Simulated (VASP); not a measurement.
These are PBE GGA with spin-orbit coupling, VASP's PBE PAW potentials (set 64) (plane waves; VASP) values and carry that method's errors.

VASP ran on this input.

File POSCAR:
```
MoS2
1
    3.1503900000     0.0000000000     0.0000000000
   -1.5751950000     2.7283180000     0.0000000000
    0.0000000000     0.0000000000    13.0334280000
Mo S
2 4
Direct
  0.0000000000   0.0000000000   0.2500000000
  0.0000000000   0.0000000000   0.7500000000
  0.3333330000   0.6666670000   0.3677400000
  0.6666670000   0.3333330000   0.6322600000
  0.6666670000   0.3333330000   0.8677400000
  0.3333330000   0.6666670000   0.1322600000
```

INCAR:
```
# general
SYSTEM       =MoS2
PREC         =Accurate
ENCUT        =300   # plane-wave cut-off (eV)
LREAL        =.FALSE.
LASPH        =.TRUE.   # aspherical one-centre terms

# electronic loop
EDIFF        =1E-6
NELM         =100   # most electronic steps
ALGO         =Normal   # blocked Davidson
LMAXMIX      =4

# smearing
ISMEAR       =0   # Gaussian
SIGMA        =0.01   # width (eV)

# functional
GGA          =PE   # PBE
GGA_COMPAT   =.FALSE.

# spin
MAGMOM       =0.0 0.0 0.0 0.0 0.0 0.0 0.0 0.0 0.0 0.0 0.0 0.0 0.0 0.0 0.0 0.0 0.0 0.0
LSORBIT      =.TRUE.
LNONCOLLINEAR=.TRUE.

# ions
ISIF         =2

# output
LWAVE        =.FALSE.
LCHARG       =.FALSE.
LORBIT       =11   # lm-projected
```

File KPOINTS:
```
Automatic mesh
0
Gamma
8 8 2
0 0 0
```

POTCAR, in this order: Mo_sv S (PBE.64 set). Program: vasp_ncl.

At this cut-off the stress carries a Pulay error, which pulls relaxed volumes low.

What does the run give for the energy per atom (σ→0), pressure, largest force?

```
Quantity                        Value
---------------------  --------------
energy per atom (σ→0)  -7.295 eV/atom
pressure                    57.3 kbar
largest force              0.727 eV/Å
```

**OSZICAR**
```
...
DAV:   9    -0.437748205901E+02   -0.12251E-01   -0.16489E-01  3224   0.181E+00    0.126E+00
DAV:  10    -0.437673398990E+02    0.74807E-02   -0.45416E-02  3132   0.121E+00    0.365E-01
DAV:  11    -0.437678540087E+02   -0.51411E-03   -0.23231E-03  3250   0.249E-01    0.216E-01
DAV:  12    -0.437677441863E+02    0.10982E-03   -0.77944E-04  3228   0.157E-01    0.516E-02
DAV:  13    -0.437677401279E+02    0.40584E-05   -0.81526E-05  3076   0.467E-02    0.191E-02
DAV:  14    -0.437677577740E+02   -0.17646E-04   -0.33865E-05  2874   0.283E-02    0.815E-03
DAV:  15    -0.437677586970E+02   -0.92306E-06   -0.19523E-06  2442   0.814E-03
   1 F= -.43767759E+02 E0= -.43767759E+02  d E =-.395186E-26  mag=    -0.0000    -0.0000     0.0000
```

The structure is a computed database's MoS2 entry with its geometry scaled, here compressed, so much of the pressure and force comes from that. Its layers are stacked with Mo above Mo, unlike in molybdenite (2H), where Mo sits above S; how it stands against other phases isn't given here. Nothing was relaxed at this level. The run is one of a series of settings (GGA_COMPAT = .FALSE., LNONCOLLINEAR = .TRUE., LSORBIT = .TRUE., MAGMOM = 0.0 0.0 0.0 0.0 0.0 0.0 0.0 0.0 0.0 0.0 0.0 0.0 0.0 0.0 0.0 0.0 0.0 0.0, program vasp_ncl against the base run), some of them coarse on purpose.
